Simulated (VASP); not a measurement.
YN (space group Fm-3m): the measured cell of entry 1538753 of the Crystallography Open Database is

```
CELL_PARAMETERS angstrom
      0.00000     2.44675     2.44675
      2.44675     0.00000     2.44675
      2.44675     2.44675     0.00000
ATOMIC_POSITIONS crystal
  N  0.00000 0.00000 0.00000
  Y  0.50000 0.50000 0.50000
```

Calculation: PBEsol GGA, VASP's PBE PAW potentials (set 64) (plane waves; VASP 6.6.1). Numerical set-up: 520 eV cut-off, 11×11×11 Γ-centred mesh, tetrahedra with Blöchl corrections, potentials N Y_sv.

The calculation is for a static lattice at zero pressure; the measurement, whose temperature isn't given here, holds thermal and zero-point expansion. The entry's conditions were not checked, so it may have been measured under pressure.

Question: How far does the relaxed conventional cell lie from the measured one?

Answer: 
```tsv
	measured	computed	difference
a (Å)	4.893	4.856	-0.8 %
V (Å³/atom)	14.65	14.31	-2.3 %
```

The structure comes from a measured YN entry (Fm-3m) of the Crystallography Open Database, whose conditions weren't checked. It was relaxed first. Symmetry was kept, so distortions that lower it aren't found.
